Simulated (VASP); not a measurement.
**GW-BSE spectrum of C (Diamond)**

Wanted: the lowest vertical excitons of C (Diamond) and its absorption. The cell has space group Fd-3m. The start is a cell from a database of measured crystal structures.

Main program and level: VASP 6.6.1; LDA; plane waves and PAW (C_GW), in the first sound run; inputs show where later runs differ.

### 1. Set-up

It takes space group Fd-3m (No. 227, cubic). Conventional cell: a = 3.567 Å, b = 3.567 Å, c = 3.567 Å, α = 90.00°, β = 90.00°, γ = 90.00°. Nearest to C lie 4 C at 1.54 Å.

Coordinates:

```xyz
2
Lattice="0.0000 1.7834 1.7834 1.7834 0.0000 1.7834 1.7834 1.7834 0.0000" Properties=species:S:1:pos:R:3 pbc="T T T"
C     2.6751    2.6751    2.6751
C     1.7834    1.7834    1.7834
```

### 2. Ground state

The orbitals come from a self-consistent LDA run. A small SIGMA keeps every occupation at zero or full.

Contents of INCAR:

```
SYSTEM = C
PREC = Accurate
ENCUT = 440
EDIFF = 1E-08
NELM = 100
ISMEAR = 0
SIGMA = 0.01
LREAL = .FALSE.
ALGO = Normal
GGA = CA
NBANDS = 10
LORBIT = 11
LWAVE = .TRUE.
LCHARG = .FALSE.
KPAR = 8
```

Contents of POSCAR:

```
C
1.0
    0.0000000000      1.7833700000      1.7833700000
    1.7833700000      0.0000000000      1.7833700000
    1.7833700000      1.7833700000      0.0000000000
C
2
Direct
    0.7500000000      0.7500000000      0.7500000000
    0.5000000000      0.5000000000      0.5000000000
```

Contents of KPOINTS:

```
Automatic mesh
0
Gamma
12 12 12
0 0 0
```

The projector-augmented-wave data sets are C_GW (LDA family, release 64).

Launch:

```console
mpirun -np 8 vasp_std
```

Output:

```text
[banner, memory and clock lines left out]
running    8 mpi-ranks, on    1 nodes
 distrk:  each k-point on    1 cores,    8 groups
 distr:  one band on    1 cores,    1 groups

 POSCAR found type information on POSCAR C
 POSCAR found :  1 types and       2 ions
|                                                                             |
|           W    W    AA    RRRRR   N    N  II  N    N   GGGG   !!!           |
|           W    W   A  A   R    R  NN   N  II  NN   N  G    G  !!!           |
|           W    W  A    A  R    R  N N  N  II  N N  N  G       !!!           |
|           W WW W  AAAAAA  RRRRR   N  N N  II  N  N N  G  GGG   !            |
|           WW  WW  A    A  R   R   N   NN  II  N   NN  G    G                |
|           W    W  A    A  R    R  N    N  II  N    N   GGGG   !!!           |
|                                                                             |
|     For optimal performance we recommend to set                             |
|       NCORE = 2 up to number-of-cores-per-socket                            |
|     NCORE specifies how many cores store one orbital (NPAR=cpu/NCORE).      |
|     This setting can greatly improve the performance of VASP for DFT.       |
|     The default, NCORE=1 might be grossly inefficient on modern             |
|     multi-core architectures or massively parallel machines. Do your        |
|     Unfortunately you need to use the default for GW and RPA                |
|     calculations (for HF NCORE is supported but not extensively tested      |
|     yet).                                                                   |
|                                                                             |

 LDA part: xc-table for (Slater(with rela. corr.)+CA(PZ))
 , standard interpolation
 POSCAR, INCAR and KPOINTS ok, starting setup
 FFT: planning ... GRIDC
 FFT: planning ... GRID_SOFT
 FFT: planning ... GRID
 WAVECAR not read
 entering main loop
       N       E                     dE             d eps       ncg     rms          rms(c)
DAV:   1     0.933569527070E+01    0.93357E+01   -0.43461E+03  1488   0.684E+02
DAV:   2    -0.205717019031E+02   -0.29907E+02   -0.28616E+02  1876   0.192E+02
DAV:   3    -0.210458947259E+02   -0.47419E+00   -0.47261E+00  1774   0.190E+01
DAV:   4    -0.210472573050E+02   -0.13626E-02   -0.13624E-02  1710   0.112E+00
DAV:   5    -0.210472622281E+02   -0.49231E-05   -0.49231E-05  1716   0.621E-02    0.491E+00
DAV:   6    -0.204417577051E+02    0.60550E+00   -0.33739E-01  1970   0.530E+00    0.263E+00
DAV:   7    -0.202267936451E+02    0.21496E+00   -0.38240E-01  2060   0.538E+00    0.359E-01
DAV:   8    -0.202261148532E+02    0.67879E-03   -0.56563E-03  1582   0.917E-01    0.295E-02
DAV:   9    -0.202261220832E+02   -0.72300E-05   -0.20667E-05  1704   0.463E-02    0.139E-02
DAV:  10    -0.202261238214E+02   -0.17382E-05   -0.11571E-06  1682   0.106E-02    0.151E-03
DAV:  11    -0.202261238286E+02   -0.72034E-08   -0.13237E-08  1906   0.162E-03
   1 F= -.20226124E+02 E0= -.20226124E+02  d E =-.233154E-13
 writing wavefunctions
```

The job ended after 1.6 s (8 MPI ranks of Intel Xeon 6975P-C (Granite Rapids), shared host; peak memory 0.8 GiB).

Lines that name or quote the potential files are left out of all logs, and their timing lines are given in words.

From OUTCAR (step 2):

```text
ion  position               nearest neighbor table
   1  0.750  0.750  0.750-   2 1.54   2 1.54   2 1.54   2 1.54
   2  0.500  0.500  0.500-   1 1.54   1 1.54   1 1.54   1 1.54

  LATTYP: Found a face centered cubic cell.
 ALAT       =     3.5667400000

 Subroutine GETGRP returns: Found 48 space group operations
 (whereof 24 operations were pure point group operations)

The static configuration has the point symmetry T_d .
 The point group associated with its full space group is O_h .

 Found     72 irreducible k-points:

   k-points           NKPTS =     72   k-points in BZ     NKDIM =     72   number of bands    NBANDS=     10

   dimension x,y,z NGX =    18 NGY =   18 NGZ =   18
   dimension x,y,z NGXF=    36 NGYF=   36 NGZF=   36

   ENCUT  =  440.0 eV  32.34 Ry    5.69 a.u.   4.31  4.31  4.31*2*pi/ulx,y,z

   NELECT =       8.0000    total number of electrons

 k-points in reciprocal lattice and weights: Automatic mesh
   0.00000000  0.00000000  0.00000000       0.001
   0.08333333  0.00000000  0.00000000       0.005
   0.16666667  0.00000000  0.00000000       0.005
   0.25000000  0.00000000  0.00000000       0.005
   0.33333333  0.00000000  0.00000000       0.005
   0.41666667  0.00000000  0.00000000       0.005
   0.50000000  0.00000000  0.00000000       0.002
   0.08333333  0.08333333  0.00000000       0.003
   0.16666667  0.08333333  0.00000000       0.014
[...]
-0.33333333  0.50000000  0.16666667       0.007
  -0.25000000  0.50000000  0.25000000       0.003

 average (electrostatic) potential at core
       1 -49.4965       2 -49.4965

 E-fermi :   9.8032

 k-point     1 :       0.0000    0.0000    0.0000
  band No.  band energies     occupation
      1     -11.5541      2.00000
      2       9.7586      2.00000
      3       9.7586      2.00000
      4       9.7586      2.00000
      5      15.3053      0.00000
      6      15.3053      0.00000
      7      15.3053      0.00000
      8      23.3127      0.00000
      9      28.7666      0.00000
    ...

 k-point     2 :       0.0833    0.0000    0.0000
  band No.  band energies     occupation
      1     -11.3622      2.00000
      2       8.5502      2.00000
      3       9.4374      2.00000
      4       9.4374      2.00000
      5      15.7258      0.00000
      6      15.7258      0.00000
      7      16.0233      0.00000
      8      23.4448      0.00000
      9      29.0768      0.00000
    ...

 k-point     3 :       0.1667    0.0000    0.0000
  band No.  band energies     occupation
      1     -10.7879      2.00000
      2       6.0509      2.00000
      3       8.7428      2.00000
      4       8.7428      2.00000
      5      16.6393      0.00000
      6      16.6393      0.00000
      7      17.1453      0.00000
      8      23.8220      0.00000
      9      29.7264      0.00000
    ...

  Total       -1.2936075     -1.2936075     -1.2936075     -0.0000000      0.0000000     -0.0000000
  in kB     -182.7084891   -182.7084891   -182.7084891     -0.0000000      0.0000000     -0.0000000
  external PRESSURE =    -182.7084891 kB  Pullay stress =       0.0000000 kB

  energy-cutoff  :      440.00
  volume of cell :       11.34
      direct lattice vectors                 reciprocal lattice vectors
     0.000000000  1.783370000  1.783370000    -0.280368067  0.280368067  0.280368067
     1.783370000  0.000000000  1.783370000     0.280368067 -0.280368067  0.280368067
     1.783370000  1.783370000  0.000000000     0.280368067  0.280368067 -0.280368067

 POSITION                                       TOTAL-FORCE (eV/Angst)
 -----------------------------------------------------------------------------------
      2.67505      2.67505      2.67505         0.000000      0.000000      0.000000
      1.78337      1.78337      1.78337        -0.000000     -0.000000     -0.000000
 -----------------------------------------------------------------------------------
    total drift:                                0.000000     -0.000000      0.000000

  FREE ENERGIE OF THE ION-ELECTRON SYSTEM (eV)
  ---------------------------------------------------
  free  energy   TOTEN  =       -20.2261238286 eV

  energy  without entropy=      -20.2261238286  energy(sigma->0) =      -20.22612383

 total charge
# of ion       s       p       d       tot
------------------------------------------
    1        0.791   1.719   0.000   2.510
    2        0.791   1.719   0.000   2.510
--------------------------------------------------
tot          1.582   3.438   0.000   5.020

[... 3 further parts left out ...]
```

The gap is read on the k-mesh alone, so it is an upper bound where the band edges lie off the mesh.

Numbers from this step:

```yaml
free_energy_toten: -20.23 eV
fermi_energy: 9.803 eV
pressure: -18.27 GPa
gap_on_the_k_mesh: 4.127 eV
least_direct_gap_on_the_k_mesh: 5.547 eV
```

The cell has a gap of 4.13 eV on this mesh and a pressure of -18.3 GPa, which holds the misfit of the given cell and coordinates with this functional, and any error of cutoff, mesh and data sets.

### 3. Empty bands

ALGO = Exact makes the empty bands from the converged ground state in one step. LOPTICS writes the k-derivatives of the orbitals (WAVEDER), which give the long-wavelength limit of the screening.

Contents of INCAR:

```
SYSTEM = C
PREC = Accurate
ENCUT = 440
ISMEAR = 0
SIGMA = 0.01
LREAL = .FALSE.
GGA = CA
NBANDS = 32
ALGO = Exact
NELM = 1
LWAVE = .TRUE.
LCHARG = .FALSE.
LOPTICS = .TRUE.
NEDOS = 1000
CSHIFT = 0.1
```

POSCAR is that of step 2.

KPOINTS is that of step 2.

Launch:

```console
mpirun -np 8 vasp_std
```

Output:

```text
[banner, memory and clock lines left out]
running    8 mpi-ranks, on    1 nodes
 distrk:  each k-point on    8 cores,    1 groups
 distr:  one band on    1 cores,    8 groups

 POSCAR found type information on POSCAR C
 POSCAR found :  1 types and       2 ions
 [... a notice as in an earlier step ...]

 LDA part: xc-table for (Slater(with rela. corr.)+CA(PZ))
 , standard interpolation
 found WAVECAR, reading the header
  number of bands has changed, file:    10 present:    32
  trying to continue reading WAVECAR, but it might fail
 POSCAR, INCAR and KPOINTS ok, starting setup
 FFT: planning ... GRIDC
 FFT: planning ... GRID_SOFT
 FFT: planning ... GRID
 reading WAVECAR
 random initialization beyond band           10
 the WAVECAR file was read successfully
 initial charge from wavefunction
 entering main loop
       N       E                     dE             d eps       ncg     rms          rms(c)
DIA:   1    -0.202261238389E+02   -0.20226E+02    0.00000E+00     0   0.000E+00
   1 F= -.20226124E+02 E0= -.20226124E+02  d E =-.152936E-45
 writing wavefunctions
 optical routines
 imaginary and real dielectric function
 recalculating local potential from charge density
 direction            1
 direction            2
 direction            3
```

Run time: 3.2 s. Hardware: 8 MPI ranks; peak memory 0.89 GiB.

From OUTCAR (step 3):

```text
 Found     72 irreducible k-points:

   k-points           NKPTS =     72   k-points in BZ     NKDIM =     72   number of bands    NBANDS=     32

   NELECT =       8.0000    total number of electrons

 E-fermi :   9.8556

 k-point     1 :       0.0000    0.0000    0.0000
  band No.  band energies     occupation
      1     -11.5541      2.00000
      2       9.7586      2.00000
      3       9.7586      2.00000
      4       9.7586      2.00000
      5      15.3053      0.00000
      6      15.3053      0.00000
      7      15.3053      0.00000
      8      23.3127      0.00000
      9      28.7667      0.00000
    ...

 k-point     3 :       0.1667    0.0000    0.0000
  band No.  band energies     occupation
      1     -10.7879      2.00000
      2       6.0509      2.00000
      3       8.7428      2.00000
      4       8.7428      2.00000
      5      16.6393      0.00000
      6      16.6393      0.00000
      7      17.1453      0.00000
      8      23.8220      0.00000
      9      29.7265      0.00000
    ...

  Total       -1.2935747     -1.2935747     -1.2935747      0.0000000      0.0000000      0.0000000
  in kB     -182.7038610   -182.7038610   -182.7038610      0.0000000      0.0000000      0.0000000
  external PRESSURE =    -182.7038610 kB  Pullay stress =       0.0000000 kB

  FREE ENERGIE OF THE ION-ELECTRON SYSTEM (eV)
  ---------------------------------------------------
  free  energy   TOTEN  =       -20.2261238389 eV

  energy  without entropy=      -20.2261238389  energy(sigma->0) =      -20.22612384

 plasma frequency squared (from intraband transitions) (eV^2)
  --------------------------------------------------------------------------------------
       0.000       0.000      -0.000
      -0.000       0.000      -0.000
      -0.000      -0.000       0.000

[... 14 parts as in an earlier step ...]
```

WAVECAR now holds 32 bands for 8 electrons. Its independent-particle dielectric tensor has xx, yy, zz = 6.0, 6.0, 6.0 on this mesh, which isn't tested for convergence in mesh or bands and lacks local fields.

(Continued in part 2 of 4.)

[Lines on the potential files, build, host, timing and source positions are cut from VASP's logs without a mark.]

[Logs are printed without paths, hosts, clocks, repeated set-up lines and the standing remarks that a program may print on its own settings, such as how far it seeks lower states.]

[Hosts, paths, dates, database ids (printed as entryN), source tags and the programs' standing remarks are cut or masked in the printed files.]

[Pressures printed for these runs are not shown converged in the cutoff: they can be off by several GPa and have the wrong sign.]

[In band tables of VASP the shares of atoms and orbitals are scaled to a sum of 1 inside the atoms' spheres.]
